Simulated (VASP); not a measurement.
VASP runs on ZnSe (space group F-43m) share one base input (PBE GGA, plane waves, VASP's PBE PAW potentials (set 64)) and change the settings named in each case.

INCAR:
```
SYSTEM = ZnSe
PREC = Accurate; ENCUT = 300; LREAL = .FALSE.
LASPH = .TRUE.
EDIFF = 1E-6; NELM = 100; ALGO = Normal
LMAXMIX = 4
ISMEAR = -1; SIGMA = 0.02
GGA = PE
ISIF = 2
LWAVE = .FALSE.; LCHARG = .FALSE.
```

**KPOINTS**
```
Automatic mesh
0
Gamma
10 10 10
0 0 0
```

File POSCAR:
```
ZnSe
1.0
  0.0000000000   2.8202650000   2.8202650000
  2.8202650000   0.0000000000   2.8202650000
  2.8202650000   2.8202650000   0.0000000000
Zn Se
1 1
Direct
  0.0000000000   0.0000000000   0.0000000000
  0.7500000000   0.7500000000   0.7500000000
```

POTCAR, in this order: Zn Se (PBE.64 set). Program: vasp_std.

```json
[
 {"change": "base run", "E(σ→0) (eV/atom)": "-3.0043", "pressure (GPa)": "3.25", "gap on the mesh (eV)": "1.34"},
 {"change": "GGA removed, POTCAR Zn Se (LDA.64 set)", "E(σ→0) (eV/atom)": "-3.6806", "pressure (GPa)": "-2.36", "gap on the mesh (eV)": "1.12"},
 {"change": "GGA_COMPAT = .FALSE., LNONCOLLINEAR = .TRUE., LSORBIT = .TRUE., MAGMOM = 0.0 0.0 0.0 0.0 0.0 0.0, program vasp_ncl", "E(σ→0) (eV/atom)": "-3.0155", "pressure (GPa)": "3.26", "gap on the mesh (eV)": "1.22"},
 {"change": "KPOINTS 6×6×6 Γ-centred mesh", "E(σ→0) (eV/atom)": "-3.0014", "pressure (GPa)": "3.28", "gap on the mesh (eV)": "1.34"},
 {"change": "LDAU = .TRUE., LDAUJ = 0 0, LDAUL = 2 -1, LDAUTYPE = 2, LDAUU = 5.0 0", "E(σ→0) (eV/atom)": "-2.8034", "pressure (GPa)": "1.90", "gap on the mesh (eV)": "1.62"}
]
```
 Energies of different potentials or functionals have different zeros.

The structure comes from a computed database's ZnSe entry; how it stands against other phases isn't given here. The cell was not relaxed at this level, its lattice was scaled by up to 2.5 %.
